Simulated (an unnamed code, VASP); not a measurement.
# Ga38NO56 (partly crystallised Ga2O3): VASP beside the unnamed code, part 2 of 2

Aim: how closely do two programs agree when they are given the same cell, functional and k mesh? Of the first pair: The structure shown is the start of the unnamed-code relaxation below; VASP solves that cell, so the two are compared at the walk's first step.

VASP 6.6.1 and the unnamed code.

So far: The structure; the unnamed code: relaxation, RPBE.

### 3. VASP: single point, RPBE, start cell, pair 1

Level of this step: RPBE, spin-polarised from a ferromagnetic start; plane waves and PAW (Ga_d, O, N) (VASP).

The same cell, functional, mesh and smearing now go to VASP, with its own data sets.

Lines of VASP's logs that name or quote its potential files are left out.

INCAR

```
SYSTEM = Ga38NO56
PREC = Accurate
ENCUT = 520
EDIFF = 1E-06
NELM = 200
ISMEAR = -1
SIGMA = 0.025
LREAL = Auto
ALGO = Normal
GGA = RP
NBANDS = 488
ISPIN = 2
MAGMOM = 0 0 0 -0 -0 0.01 -0 0 0 0 -0 0 0 -0 -0 0 0 -0 -0 0 -0 -0 -0 -0 0 0 0 -0 -0 -0 -0 0 0 0 -0 -0 0 -0 0 0 0 0 0 -0 -0 -0 0 0 0 0 0.01 0.01 -0 0 -0 0 0 0 0 -0 0 0.03 -0 0 0 -0 0 0 0 -0 0 0 -0 0.02 -0 0 0.06 0 0 0 0 -0 0.04 -0 0 0 0.01 -0 0.01 0 0 0 0.1 0 0.52
LORBIT = 11
LWAVE = .FALSE.
LCHARG = .FALSE.
ISIF = 2
LASPH = .TRUE.
GGA_COMPAT = .FALSE.
NCORE = 2
```

POSCAR

```
Ga38NO56
1.0
   10.6453400000      0.0000000000      0.0000000000
    0.0000000000     10.6453400000      0.0000000000
    0.0000000000      0.0000000000     10.6453400000
Ga O N
38 56 1
Direct
    0.2254789420      0.7756163730      0.0133485638
    0.5878158894      0.3371897938      0.6536287239
    0.5332098364      0.3768127650      0.9211166576
    0.2288982785      0.0564472342      0.4969874142
[... 1 atom line left out ...]
    0.4153554513      0.1112035877      0.0573302497
    0.5113880815      0.8558674500      0.9168330932
    0.2586389913      0.5337922509      0.8560835070
[... 3 atom lines left out ...]
    0.1257075866      0.2611565248      0.2596065508
[... 1 atom line left out ...]
    0.0237005112      0.9376778947      0.6668927437
    0.1896698461      0.2616637890      0.9718055036
[... 3 atom lines left out ...]
    0.2742044876      0.2889715124      0.6735059660
[... 1 atom line left out ...]
    0.5182079671      0.1027116090      0.7563873019
    0.1581537086      0.0022639014      0.1422500362
[... 3 atom lines left out ...]
    0.7227575634      0.0720127305      0.0223478066
[... 1 atom line left out ...]
    0.5797560247      0.3418021407      0.2145915490
[... 3 atom lines left out ...]
    0.1442978806      0.5224257750      0.1407846062
    0.9292704601      0.1205879756      0.8685960242
    0.2465210130      0.0354333445      0.8360371768
[... 3 atom lines left out ...]
    0.3164107487      0.7952024078      0.7282059568
[... 5 atom lines left out ...]
    0.5252908785      0.4813279801      0.7299156251
[... 1 atom line left out ...]
    0.2088237670      0.1247024520      0.6649294433
    0.2607807736      0.4152615135      0.5508137833
[... 2 atom lines left out ...]
    0.2325336720      0.4162008917      0.2587329292
    0.0734311915      0.8611185739      0.0581662962
    0.0958259670      0.1221943123      0.9103044149
[... 1 atom line left out ...]
    0.1541613514      0.6062370953      0.9789635653
    0.4800222445      0.0206193508      0.1981054621
    0.5651674817      0.0286980031      0.9524167382
    0.6374902070      0.5305983651      0.9512894844
    0.3929137068      0.4838924825      0.9713921772
[... 3 atom lines left out ...]
    0.4441661798      0.2309461229      0.6386268546
[... 4 atom lines left out ...]
    0.5259578370      0.2683897367      0.0655310211
[... 6 atom lines left out ...]
    0.6135266699      0.2536884684      0.8150232872
[... 1 atom line left out ...]
    0.3927258312      0.9967835691      0.4762365505
    0.2478173548      0.1728831583      0.1287323843
    0.6351981242      0.0147576310      0.6477763979
[... 3 atom lines left out ...]
    0.4110624931      0.9570666602      0.7789135904
    0.2049817103      0.3683771491      0.8205656184
[... 1 atom line left out ...]
    0.0742484505      0.3575555126      0.0775174865
    0.1622212160      0.8874587378      0.7700176791
    0.3680295791      0.7423811734      0.8969934262
[... 2 atom lines left out ...]
    0.4837797572      0.2667364312      0.3473914408
[... 1 atom line left out ...]
    0.0213426720      0.1110814685      0.2057426066
    0.2891969632      0.9553945670      0.0127097866
[... 1 atom line left out ...]
    0.3480020366      0.1775988367      0.8990882395
```

KPOINTS

```
Automatic mesh
0
Gamma
1 1 1
0 0 0
```

PAW data sets: Ga_d, O and N (PBE family, release 64).

Launch:

```sh
$ mpirun -np 8 vasp_gam
```

Numbers of over 12 decimals in the logs are rounded to 6 here.

Output:

```text
[banner, memory and clock lines left out]
running    8 mpi-ranks, on    1 nodes
[...]
|                                                                             |
|               ----> ADVICE to this user running VASP <----                  |
|                                                                             |
|     You enforced a specific xc type in the INCAR file but a different       |
|     [... a line on the potential file left out ...]
|     I HOPE YOU KNOW WHAT YOU ARE DOING!                                     |
|                                                                             |

 LDA part: xc-table for (Slater+PW92), standard interpolation
 POSCAR, INCAR and KPOINTS ok, starting setup
[...]
entering main loop
       N       E                     dE             d eps       ncg     rms          rms(c)
DAV:   1     0.237344358798E+05    0.23734E+05   -0.30045E+05  1960   0.345E+03
DAV:   2     0.572339014540E+04   -0.18011E+05   -0.17162E+05  1952   0.102E+03
DAV:   3     0.279100720673E+03   -0.54443E+04   -0.51230E+04  2488   0.383E+02
DAV:   4    -0.530707073580E+03   -0.80981E+03   -0.78853E+03  2312   0.152E+02
[...]
DAV:  20    -0.517532382334E+03    0.58464E-05   -0.19832E-05  2760   0.343E-02    0.541E-03
DAV:  21    -0.517532383588E+03   -0.12541E-05   -0.37776E-05  2248   0.187E-02    0.342E-03
DAV:  22    -0.517532383704E+03   -0.11652E-06   -0.32444E-06  1696   0.131E-02
   1 F= -.51753238E+03 E0= -.51753236E+03  d E =-.403169E-04  mag=     1.0000
```

OUTCAR, selected parts (step 3):

```text
  Total       -4.8292258    -15.9478995     14.8382508      5.4894474      2.5883449      2.9309287
  in kB       -6.4137124    -21.1804636     19.7067351      7.2905551      3.4375903      3.8925771
  external PRESSURE =      -2.6291470 kB  Pullay stress =       0.0000000 kB

  FREE ENERGIE OF THE ION-ELECTRON SYSTEM (eV)
  ---------------------------------------------------
  free  energy   TOTEN  =      -517.5323837045 eV

  energy  without entropy=     -517.5323433876  energy(sigma->0) =     -517.53236355

 magnetization (x)
# of ion       s       p       d       tot
------------------------------------------
    1       -0.000   0.002   0.003   0.005
    2       -0.000  -0.001   0.001  -0.000
    3       -0.001  -0.001   0.001  -0.000
    4       -0.000  -0.000   0.000  -0.000
    5       -0.000  -0.000  -0.000  -0.000
    6        0.002   0.008   0.013   0.023
    7       -0.000  -0.000   0.000  -0.000
    8       -0.000  -0.000   0.000  -0.000
    9       -0.000  -0.000   0.000   0.000
   10       -0.000  -0.000   0.000   0.000
   11       -0.000  -0.000   0.000  -0.000
   12       -0.000   0.001   0.002   0.002
   13       -0.000  -0.000   0.000  -0.000
[...]
--------------------------------------------------
tot          0.009   0.718   0.034   0.761

[... 3 further parts left out ...]
[key lines of the parts left out:]
E-fermi :   2.8719
```

The run ends at a pressure of -0.26 GPa, with forces up to 0.68 eV/Å.

### 4. Side by side

Known differences besides the potentials themselves: VASP starts from the moments at which the unnamed code ended; the cutoff is 420 eV in the unnamed code and 520 eV in VASP (PREC = Accurate, projectors in real space); the unnamed code makes its cores anew for this functional, VASP keeps those of its PBE data sets. Total energies have different zeros and are not compared.

Forces on 10 of the 95 atoms, those with the largest forces and the largest differences (eV/Å; atoms numbered as in POSCAR):

| atom | unnamed code x, y, z | VASP x, y, z |
| --- | --- | --- |
| Ga2 | 0.023, 0.064, 0.006 | 0.045, 0.087, -0.046 |
| Ga6 | 0.571, 0.178, 0.306 | 0.582, 0.182, 0.301 |
| Ga34 | -0.112, 0.088, -0.528 | -0.114, 0.120, -0.523 |
| O45 | 0.001, 0.006, 0.004 | -0.061, 0.056, 0.034 |
| O52 | -0.403, -0.107, 0.063 | -0.454, -0.109, 0.065 |
| O67 | 0.273, 0.215, 0.230 | 0.284, 0.223, 0.249 |
| O73 | -0.009, -0.011, -0.009 | 0.044, 0.009, 0.011 |
| O77 | -0.035, -0.293, 0.278 | -0.021, -0.282, 0.301 |
| O82 | 0.097, -0.458, -0.125 | 0.110, -0.456, -0.141 |
| N95 | -0.453, 0.086, 0.193 | -0.437, 0.088, 0.192 |

The forces differ by 18 meV/Å r.m.s., which is 17.9 % of the r.m.s. force of 0.102 eV/Å (both taken over all components). Moments aren't recorded for both runs of this pair, so they may hold unlike magnetic states.

### 5. The unnamed code: relaxation, RPBE

This run makes the geometry at which the two programs are then compared.

The structure compared here is the end of the unnamed-code relaxation.

This is the run of step 2 again, met here at its other cell.

### 6. VASP: single point, RPBE, relaxed atoms in a fixed cell, pair 2

The same cell, functional, mesh and smearing now go to VASP, with its own data sets.

INCAR is that of step 3.

POSCAR

```
Ga38NO56
1.0
   10.6453400000      0.0000000000      0.0000000000
    0.0000000000     10.6453400000      0.0000000000
    0.0000000000      0.0000000000     10.6453400000
Ga O N
38 56 1
Direct
    0.2257600000      0.7750900000      0.0123800000
    0.5850100000      0.3358200000      0.6544900000
    0.5349400000      0.3780200000      0.9228700000
    0.2277700000      0.0553700000      0.4933700000
[... 1 atom line left out ...]
    0.4197300000      0.1145800000      0.0608300000
    0.5107100000      0.8553600000      0.9168200000
    0.2601500000      0.5338400000      0.8551200000
[... 3 atom lines left out ...]
    0.1254300000      0.2614300000      0.2595000000
[... 1 atom line left out ...]
    0.0226500000      0.9392500000      0.6656800000
    0.1882400000      0.2607700000      0.9707500000
[... 3 atom lines left out ...]
    0.2690400000      0.2895000000      0.6693900000
[... 1 atom line left out ...]
    0.5164100000      0.1011900000      0.7608300000
    0.1598600000      0.0032700000      0.1424900000
[... 3 atom lines left out ...]
    0.7232200000      0.0708500000      0.0232500000
[... 1 atom line left out ...]
    0.5824400000      0.3433400000      0.2170500000
[... 3 atom lines left out ...]
    0.1448200000      0.5221800000      0.1398100000
    0.9264300000      0.1208700000      0.8678300000
    0.2440500000      0.0372400000      0.8310500000
[... 3 atom lines left out ...]
    0.3167600000      0.7954000000      0.7276300000
[... 5 atom lines left out ...]
    0.5258600000      0.4814600000      0.7300100000
[... 1 atom line left out ...]
    0.2040900000      0.1249200000      0.6602700000
    0.2595200000      0.4164400000      0.5479000000
[... 2 atom lines left out ...]
    0.2332100000      0.4164100000      0.2570000000
    0.0756500000      0.8611500000      0.0584500000
    0.0917100000      0.1216800000      0.9101400000
[... 1 atom line left out ...]
    0.1547300000      0.6053500000      0.9782900000
    0.4822700000      0.0211800000      0.1989000000
    0.5664900000      0.0275300000      0.9522900000
    0.6393500000      0.5301900000      0.9510100000
    0.3939700000      0.4842000000      0.9716800000
[... 3 atom lines left out ...]
    0.4403300000      0.2303000000      0.6431600000
[... 4 atom lines left out ...]
    0.5307800000      0.2698100000      0.0676700000
[... 6 atom lines left out ...]
    0.6119500000      0.2534700000      0.8162700000
[... 1 atom line left out ...]
    0.3928500000      0.9976400000      0.4763100000
    0.2478400000      0.1702200000      0.1331700000
    0.6331700000      0.0145800000      0.6489400000
[... 3 atom lines left out ...]
    0.4118500000      0.9532700000      0.7778100000
    0.2041400000      0.3701000000      0.8164800000
[... 1 atom line left out ...]
    0.0745400000      0.3566800000      0.0769500000
    0.1618700000      0.8882400000      0.7681000000
    0.3671800000      0.7414000000      0.8974300000
[... 2 atom lines left out ...]
    0.4846400000      0.2672000000      0.3483300000
[... 1 atom line left out ...]
    0.0204000000      0.1117100000      0.2056900000
    0.2906900000      0.9572000000      0.0115400000
[... 1 atom line left out ...]
    0.3424400000      0.1767100000      0.9036800000
```

KPOINTS is that of step 3.

Launch:

```sh
$ mpirun -np 8 vasp_gam
```

Output:

```text
[banner, memory and clock lines left out]
running    8 mpi-ranks, on    1 nodes
[...]
[... a notice as in an earlier step ...]

 LDA part: xc-table for (Slater+PW92), standard interpolation
 POSCAR, INCAR and KPOINTS ok, starting setup
[...]
entering main loop
       N       E                     dE             d eps       ncg     rms          rms(c)
DAV:   1     0.237806429626E+05    0.23781E+05   -0.29942E+05  1952   0.345E+03
DAV:   2     0.572434477964E+04   -0.18056E+05   -0.17220E+05  1952   0.102E+03
DAV:   3     0.295965481302E+03   -0.54284E+04   -0.51007E+04  2464   0.383E+02
DAV:   4    -0.523267632322E+03   -0.81923E+03   -0.79539E+03  2280   0.153E+02
[...]
DAV:  20    -0.517677630194E+03    0.17258E-05   -0.16383E-05  2432   0.314E-02    0.455E-03
DAV:  21    -0.517677631021E+03   -0.82735E-06   -0.18327E-05  2208   0.123E-02    0.315E-03
DAV:  22    -0.517677631001E+03    0.20809E-07   -0.23970E-06  1648   0.163E-02
   1 F= -.51767763E+03 E0= -.51767763E+03  d E =-.256625E-06  mag=     1.0000
```

From OUTCAR (step 6):

```text
  Total       -4.9211822    -16.8719307     14.6232916      6.7770340      1.4548580      2.1226677
  in kB       -6.5358401    -22.4076728     19.4212470      9.0006036      1.9322022      2.8191227
  external PRESSURE =      -3.1740887 kB  Pullay stress =       0.0000000 kB

  FREE ENERGIE OF THE ION-ELECTRON SYSTEM (eV)
  ---------------------------------------------------
  free  energy   TOTEN  =      -517.6776310006 eV

  energy  without entropy=     -517.6776307439  energy(sigma->0) =     -517.67763087

 magnetization (x)
# of ion       s       p       d       tot
------------------------------------------
    1       -0.000   0.003   0.004   0.006
    2       -0.000  -0.001   0.001  -0.000
    3       -0.001  -0.001   0.001  -0.000
    4       -0.000  -0.000   0.000  -0.000
    5       -0.000   0.000  -0.000  -0.000
    6        0.000   0.005   0.010   0.016
    7       -0.000  -0.000   0.000  -0.000
    8       -0.000  -0.000   0.000  -0.000
    9       -0.000  -0.000   0.000   0.000
   10       -0.000  -0.000   0.000   0.000
   11       -0.000  -0.000   0.000  -0.000
   12       -0.000   0.001   0.002   0.002
   13       -0.000  -0.000   0.000  -0.000
[...]
--------------------------------------------------
tot          0.007   0.721   0.029   0.757

[... 1 part as in an earlier step ...]

[... 2 further parts left out ...]
[key lines of the parts left out:]
E-fermi :   2.9046
```

The run ends at a pressure of -0.32 GPa, with forces up to 0.095 eV/Å.

### 7. Differences

What differs besides the data sets and the points named for the pairs above, as far as they apply: site moments are counted in spheres of each program's own size. Total energies have different zeros and are not compared.

The two programs side by side:

| quantity | unnamed code | VASP | difference |
| --- | --- | --- | --- |
| total moment (μB) | 1.00 | 1.00 | 0.00 |
| moment on N95 (μB) | 0.52 | 0.47 | +0.05 |
| moment on O93 (μB) | 0.10 | 0.09 | +0.01 |
| moment on O77 (μB) | 0.06 | 0.05 | 0.00 |

Forces on 8 of the 95 atoms, those with the largest forces and the largest differences (eV/Å; atoms numbered as in POSCAR):

| atom | unnamed code x, y, z | VASP x, y, z |
| --- | --- | --- |
| Ga2 | 0.003, -0.002, -0.006 | 0.022, 0.024, -0.055 |
| Ga5 | 0.009, 0.013, 0.025 | 0.003, 0.019, 0.052 |
| Ga18 | 0.011, -0.010, -0.004 | 0.037, -0.044, 0.020 |
| Ga32 | -0.002, 0.021, -0.001 | 0.012, 0.054, 0.014 |
| O45 | -0.011, 0.000, 0.003 | -0.073, 0.050, 0.033 |
| O52 | 0.033, 0.001, 0.008 | -0.027, 0.000, 0.009 |
| O67 | 0.011, 0.021, 0.024 | 0.023, 0.027, 0.043 |
| O73 | -0.010, -0.005, 0.005 | 0.045, 0.018, 0.025 |

The forces differ by 18 meV/Å r.m.s., which is 87.3 % of the r.m.s. force of 0.021 eV/Å (both taken over all components).

### 8. What came out

```yaml
r_m_s_force_difference_single_point_rpbe_start_cell_pair_1: 18 meV/Å
r_m_s_force_difference_single_point_rpbe_relaxed_atoms_in_a_fixed_cell_pair_2: 18 meV/Å
```

What this shows: The r.m.s. force difference is 18 meV/Å (single point, RPBE, start cell, pair 1), beyond the 12 meV/Å picked in this series as the mark of a large difference. What causes the difference of the single point, RPBE, start cell, pair 1 pair stays open here. What causes the difference of the single point, RPBE, relaxed atoms in a fixed cell, pair 2 pair stays open here. Such differences can come from data sets, numerical settings and the points named under the comparisons, not from the functional's error against experiment.

[Lines on the potential files, build, host, timing and source positions are cut from VASP's logs without a mark.]

[Logs are printed without paths, hosts, clocks, repeated set-up lines and the standing remarks that a program may print on its own settings, such as how far it seeks lower states.]

[Hosts, paths, dates, database ids (printed as entryN), source tags and the programs' standing remarks are cut or masked in the printed files.]

[VASP runs that did not converge can be left out without a line of their own.]
